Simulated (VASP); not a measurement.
# Ti3Nb (Immm) in VASP: single point with r2SCAN

Aim: the single point of Ti3Nb with r2SCAN.

Everything below comes from runs of VASP 6.6.1. Logs are shortened: lines on timing, memory, paths and dates and some standing lists are left out, and cuts for length are marked.

### Step 1. The cell of the first run

It takes space group Immm (No. 71, orthorhombic). Conventional cell: a = 3.291 Å, b = 4.654 Å, c = 9.308 Å, α = 90.00°, β = 90.00°, γ = 90.00°. Nb (site symmetry mmm) has 12 Ti at 2.85 to 3.29 Å and 2 Nb at 3.29 Å within 3.8 Å. Within 3.8 Å of Ti (site symmetry mm2) lie 4 Nb at 2.85 to 3.29 Å and 10 Ti at 2.85 to 3.29 Å. Ti (site symmetry mmm) has 10 Ti at 2.85 to 3.29 Å and 4 Nb at 2.85 Å within 3.8 Å.

### Step 2. Single point, r2SCAN

POSCAR

```
Ti3Nb
1.0
    0.0000000000     -3.2909081000      0.0000000000
   -3.2909081000      0.0000000000     -3.2909081000
    4.9363621400      1.6454540500     -1.6454540500
Nb Ti
1 3
Direct
    0.5000000000      0.5000000000      0.0000000000
    0.2500000000      0.7500000000      0.5000000000
    0.7500000000      0.2500000000      0.5000000000
    0.0000000000      0.0000000000      0.0000000000
```

INCAR.step1

```
  PREC = Accurate
  ENCUT = 550
  ISMEAR = 0
  SIGMA = 0.1
  LREAL = False
  LASPH = True
  NELM = 120
  NBANDS = 32
  GGA = PE
  ALGO = Normal
  EDIFF = 1E-5
  LWAVE = True
  LCHARG = False
  GGA_COMPAT = False
```

INCAR.step2

```
  PREC = Accurate
  ENCUT = 550
  EDIFF = 1E-6
  ISMEAR = 0
  SIGMA = 0.1
  LREAL = False
  LASPH = True
  NELM = 120
  ALGO = Normal
  ISIF = 2
  LWAVE = False
  LCHARG = True
  METAGGA = R2SCAN
  LMIXTAU = True
  LELF = True
  LVHAR = True
  NBANDS = 32
  ISTART = 1
  GGA_COMPAT = False
```

KPOINTS

```
Automatic mesh
0
Gamma
  6 6 6
```

Potentials or basis: VASP PAW PBE potentials, release 64 (Nb_sv, Ti_sv).

Run with:

```
> cat potpaw_PBE.64/Nb_sv/POTCAR potpaw_PBE.64/Ti_sv/POTCAR > POTCAR
> cp INCAR.step1 INCAR
> mpirun -np 1 vasp_std > vasp.out
> cp INCAR.step2 INCAR
> mpirun -np 1 vasp_std > vasp.out
```

OUTCAR:

```text
PREC = Accurate
   ENCUT = 550
   EDIFF = 1E-6
   ISMEAR = 0
   LREAL = False
   LASPH = True
   NELM = 120
   ISIF = 2
   METAGGA = R2SCAN
   ISTART = 1

 ion  position               nearest neighbor table
   1  0.500  0.500  0.000-   2 2.85   2 2.85   3 2.85   3 2.85   4 2.85   4 2.85   4 2.85   4 2.85

   2  0.250  0.750  0.500-   4 2.85   4 2.85   1 2.85   1 2.85   3 2.85   3 2.85   3 2.85   3 2.85

   3  0.750  0.250  0.500-   1 2.85   1 2.85   4 2.85   4 2.85   2 2.85   2 2.85   2 2.85   2 2.85

   4  0.000  0.000  0.000-   3 2.85   3 2.85   2 2.85   2 2.85   1 2.85   1 2.85   1 2.85   1 2.85

  LATTYP: Found a body centered orthorhombic cell.
 ALAT       =     3.2909081000
 B/A-ratio  =     1.4142135624
 C/A-ratio  =     2.8284271204

  Lattice vectors:

 A1 = (  -4.9363621400,  -1.6454540500,   1.6454540500)
 A2 = (  -1.6454540400,   1.6454540500,   4.9363621500)
 A3 = (   1.6454540400,   1.6454540500,  -4.9363621500)

Analysis of symmetry for initial positions (statically):
=====================================================================
 Subroutine PRICEL returns:
 Original cell was already a primitive cell.

 Routine SETGRP: Setting up the symmetry group for a
 body centered orthorhombic supercell.

 Subroutine GETGRP returns: Found  8 space group operations
 (whereof  8 operations were pure point group operations)
 out of a pool of  8 trial point group operations.

The static configuration has the point symmetry D_2h.

Analysis of symmetry for dynamics (positions and initial velocities):
=====================================================================
 Subroutine PRICEL returns:
 Original cell was already a primitive cell.

 Routine SETGRP: Setting up the symmetry group for a
 body centered orthorhombic supercell.

 Subroutine GETGRP returns: Found  8 space group operations
 (whereof  8 operations were pure point group operations)
 out of a pool of  8 trial point group operations.

The dynamic configuration has the point symmetry D_2h.

 Subroutine INISYM returns: Found  8 space group operations
 (whereof  8 operations are pure point group operations),
 and found     1 'primitive' translations

----------------------------------------------------------------------------------------

                                     Primitive cell

  volume of cell :      71.2816

  direct lattice vectors                    reciprocal lattice vectors
     0.000000000 -3.290908100  0.000000000     0.075966874 -0.303867495 -0.075966874
    -3.290908100  0.000000000 -3.290908100    -0.075966874  0.000000000 -0.227900621
     4.936362140  1.645454050 -1.645454050     0.151933748  0.000000000 -0.151933748

  length of vectors
     3.290908100  4.654046868  5.457353685     0.322300149  0.240228348  0.214866766

  position of ions in fractional coordinates (direct lattice)
     0.500000000  0.500000000  0.000000000
     0.250000000  0.750000000  0.500000000
     0.750000000  0.250000000  0.500000000
     0.000000000  0.000000000  0.000000000

  ion indices of the primitive-cell ions
   primitive index   ion index
                 1           1
                 2           2
                 3           3
                 4           4

----------------------------------------------------------------------------------------

 KPOINTS: Automatic mesh

Automatic generation of k-mesh.
 Grid dimensions read from file:
 generate k-points for:    6    6    6

 Generating k-lattice:

  Cartesian coordinates                     Fractional coordinates (reciprocal lattice)
     0.012661146 -0.050644582 -0.012661146     0.166666667  0.000000000  0.000000000
    -0.012661146  0.000000000 -0.037983437     0.000000000  0.166666667 -0.000000000
     0.025322291  0.000000000 -0.025322291     0.000000000  0.000000000  0.166666667

  Length of vectors
     0.053716692  0.040038058  0.035811128

  Shift w.r.t. Gamma in fractional coordinates (k-lattice)
     0.000000000  0.000000000  0.000000000

 Subroutine IBZKPT returns following result:
 ===========================================

 Found     46 irreducible k-points:

 Following reciprocal coordinates:
            Coordinates               Weight
  0.000000  0.000000  0.000000      1.000000
  0.166667  0.000000  0.000000      4.000000
  0.333333  0.000000 -0.000000      4.000000
  0.500000  0.000000  0.000000      2.000000
  0.000000  0.166667  0.000000      4.000000
  0.166667  0.166667  0.000000      8.000000
[... 16 lines left out ...]
  0.333333  0.000000  0.166667      4.000000
  0.500000  0.000000  0.166667      4.000000
 [... further k-points ...]
   k-points           NKPTS =     46   k-points in BZ     NKDIM =     46   number of bands    NBANDS=     32
   number of dos      NEDOS =    301   number of ions     NIONS =      4
   total plane-waves  NPLWV =  42336
   dimension x,y,z NGX =    28 NGY =   36 NGZ =   42
   dimension x,y,z NGXF=    56 NGYF=   72 NGZF=   84
   ions per type =               1   3
   NGX,Y,Z   is equivalent  to a cutoff of  14.14, 12.86, 12.79 a.u.
   NGXF,Y,Z  is equivalent  to a cutoff of  28.29, 25.72, 25.59 a.u.
 SYSTEM =  unknown system
   PREC   = accura    normal or accurate (medium, high low for compatibility)
   ISTART =      1    job   : 0-new  1-cont  2-samecut
   ICHARG =      0    charge: 1-file 2-atom 10-const
   ISPIN  =      1    spin polarized calculation?
   LNONCOLLINEAR =      F non collinear calculations
   LSORBIT =      F    spin-orbit coupling
   LASPH  =      T    aspherical Exc in radial PAW
   ENCUT  =  550.0 eV  40.42 Ry    6.36 a.u.   6.29  8.90 10.44*2*pi/ulx,y,z
   NELM   =    120;   NELMIN=  2; NELMDL=  0     # of ELM steps
   EDIFF  = 0.1E-05   stopping-criterion for ELM
   LREAL  =      F    real-space projection
   EDIFFG = 0.1E-04   stopping-criterion for IOM
   NSW    =      0    number of steps for IOM
   IBRION =     -1    ionic relax: 0-MD 1-quasi-New 2-CG
   NFREE  =      0    steps in history (QN), initial steepest desc. (CG)
   ISIF   =      2    stress and relaxation
   ISYM   =      2    0-nonsym 1-usesym 2-fastsym
   POTIM  = 0.5000    time-step for ionic-motion
   TEBEG  =    0.0;   TEEND  =   0.0 temperature during run
   PSTRESS=    0.0 pullay stress
   NELECT =      49.0000    total number of electrons
   NUPDOWN=      -1.0000    fix difference up-down
   EMIN   =  10.00;   EMAX   =-10.00  energy-range for DOS
   EFERMI =   0.00;   METHOD = LEGACY
   ISMEAR =     0;   SIGMA  =   0.10  broadening in eV -4-tet -1-fermi 0-gaus
   EFERMI_NEDOS =   21; number of points for ismear=-14 and -15
   IALGO  =     38    algorithm
   IMIX   =      4    mixing-type and parameters
     AMIX     =   0.40;   BMIX     =  1.00
     AMIX_MAG =   1.60;   BMIX_MAG =  1.00
  volume/ion in A,a.u.               =      17.82       120.26
  Fermi-wavevector in a.u.,A,eV,Ry     =   1.444822  2.730318 28.402318  2.087511
  Thomas-Fermi vector in A             =   2.563074
   LORBIT       =      0    0 simple, 1 ext, 2 COOP (PROOUT), +10 PAW based schemes
   METAGGA = R2SCAN    functional components
   LHFCALC =     F    Hartree Fock is set to
   AEXX    =    0.0000 exact exchange contribution
   IVDW    =     0    specifies the selected vdW correction
   LEPSILON=     F    determine dielectric tensor
   LRPA    =     F    only Hartree local field effects (RPA)
 non-spin polarized calculation
 Gauss-broadening in eV      SIGMA  =   0.10
  energy-cutoff  :      550.00
  volume of cell :       71.28
 maximum number of plane-waves:      2102
 NGX is ok and might be reduce to    28
   NGX = 13   NGY = 17   NGZ = 21

 number of electron      48.9999995 magnetization

 Free energy of the ion-electron system (eV)
  ---------------------------------------------------
  ext. energy  EPLUGINS =         0.00000000
  ---------------------------------------------------
  free energy    TOTEN  =       -63.27328956 eV

  energy without entropy =      -63.23781366  energy(sigma->0) =      -63.25555161

 E-fermi :   8.7227     XC(G=0): -12.6331

 val. band max:        8.7205519197   @ k =   0.3333   0.1667   0.1667
 cond. band min:       8.7249579490   @ k =   0.3333   0.0000   0.1667
 fundamental gap:      0.0044060293
 Fermi energy:         8.7226828593

 k-point     1 :       0.0000    0.0000    0.0000
  band No.  band energies     occupation
      1     -50.2025      2.00000
      2     -50.0861      2.00000
      3     -49.9945      2.00000
      4     -47.2731      2.00000
      5     -25.6390      2.00000
      6     -25.5945      2.00000
[... 24 lines left out ...]
     31      10.7318      0.00000
     32      11.5646      0.00000

 k-point     2 :       0.1667    0.0000    0.0000
  band No.  band energies     occupation
      1     -50.1904      2.00000
      2     -50.0911      2.00000
      3     -49.9937      2.00000
      4     -47.2686      2.00000
      5     -25.6026      2.00000
      6     -25.5605      2.00000
[... 24 lines left out ...]
     31      11.3867      0.00000
     32      11.6612      0.00000

 k-point     3 :       0.3333    0.0000   -0.0000
  band No.  band energies     occupation
      1     -50.1610      2.00000
      2     -50.1053      2.00000
      3     -49.9930      2.00000
      4     -47.2595      2.00000
      5     -25.5261      2.00000
      6     -25.5032      2.00000
[... 24 lines left out ...]
     31      11.3038      0.00000
     32      11.8961      0.00000

 k-point     4 :       0.5000    0.0000    0.0000
  band No.  band energies     occupation
      1     -50.1293      2.00000
      2     -50.1289      2.00000
      3     -49.9931      2.00000
      4     -47.2550      2.00000
      5     -25.5128      2.00000
      6     -25.4709      2.00000
[... 654 lines left out ...]
     31      11.4358      0.00000
     32      11.5431      0.00000

 k-point    23 :       0.3333    0.0000    0.1667
  band No.  band energies     occupation
      1     -50.1587      2.00000
      2     -50.1060      2.00000
      3     -49.9945      2.00000
      4     -47.2598      2.00000
      5     -25.5104      2.00000
      6     -25.4920      2.00000
[... 24 lines left out ...]
     31      11.7993      0.00000
     32      11.8437      0.00000

 k-point    24 :       0.5000    0.0000    0.1667
  band No.  band energies     occupation
      1     -50.1293      2.00000
      2     -50.1289      2.00000
      3     -49.9931      2.00000
      4     -47.2550      2.00000
      5     -25.5212      2.00000
      6     -25.4800      2.00000
[... 24 lines left out ...]
     31      11.3943      0.00000
     32      11.6913      0.00000

 [... further k-points ...]

------------------------ aborting loop because EDIFF is reached ----------------------------------------

  FORCE on cell =-STRESS in cart. coord.  units (eV):
  Direction    XX          YY          ZZ          XY          YZ          ZX
  --------------------------------------------------------------------------------------
  -------------------------------------------------------------------------------------
  Total       -1.6955176     -1.3244800     -1.6955176      0.0000000      0.0000000      0.1144224
  in kB      -38.1097078    -29.7699937    -38.1097079      0.0000000      0.0000000      2.5718419
  external PRESSURE =     -35.3298031 kB  Pullay stress =       0.0000000 kB

 VOLUME and BASIS-vectors are now :
 -----------------------------------------------------------------------------
  energy-cutoff  :      550.00
  volume of cell :       71.28
      direct lattice vectors                 reciprocal lattice vectors
     0.000000000 -3.290908100  0.000000000     0.075966874 -0.303867495 -0.075966874
    -3.290908100  0.000000000 -3.290908100    -0.075966874  0.000000000 -0.227900621
     4.936362140  1.645454050 -1.645454050     0.151933748  0.000000000 -0.151933748

 POSITION                                       TOTAL-FORCE (eV/Angst)
 -----------------------------------------------------------------------------------
     -1.64545     -1.64545     -1.64545        -0.000000      0.000000      0.000000
     -0.00000      0.00000     -3.29091        -0.176942      0.000000      0.176942
      1.64545     -1.64545     -1.64545         0.176942      0.000000     -0.176942
      0.00000      0.00000      0.00000         0.000000     -0.000000     -0.000000
 -----------------------------------------------------------------------------------
    total drift:                               -0.000000     -0.000000     -0.000000

  FREE ENERGIE OF THE ION-ELECTRON SYSTEM (eV)
  ---------------------------------------------------
  free  energy   TOTEN  =       -63.2732895574 eV

  energy  without entropy=      -63.2378136563  energy(sigma->0) =      -63.25555161
```

Run time: 11 min. Hardware: 1 thread of Intel Xeon 8481C, shared host; peak memory 0.27 GiB.

Results:

```
Free energy            : -63.2733 eV
Pressure               : -3.5 GPa
Largest force          : 0.250 eV/Å
Band gap on the k mesh : zero (an odd number of electrons rules out a gap without spin polarisation)
```

Forces on the atoms (eV/Å):
```
Nb   0.000  0.000  0.000
Ti  -0.177  0.000  0.177
Ti   0.177  0.000 -0.177
Ti   0.000  0.000  0.000
```

Stress tensor (GPa, compression positive):
```
-3.81  0.00  0.26
 0.00 -2.98  0.00
 0.26  0.00 -3.81
```

Levels at points of the mesh, in eV from the Fermi level:
```
           k point  band 22  band 23  band 24  band 25  band 26  band 27
(0.00, 0.00, 0.00)    -1.01    -0.67     0.84     0.99     1.00     1.19
(0.50, 0.00, 0.00)    -0.95    -0.77    -0.55    -0.22    -0.20     0.40
(0.00, 0.50, 0.00)    -0.84     0.10     0.30     0.52     0.70     1.21
(0.50, 0.50, 0.00)    -0.87    -0.55    -0.40    -0.33     0.07     1.00
(0.00, 0.00, 0.50)    -0.66    -0.11     0.18     0.31     0.52     1.18
```

Caveat: the cell stands under tension; the PAW data sets were made with another functional, which shifts forces and pressure a little.
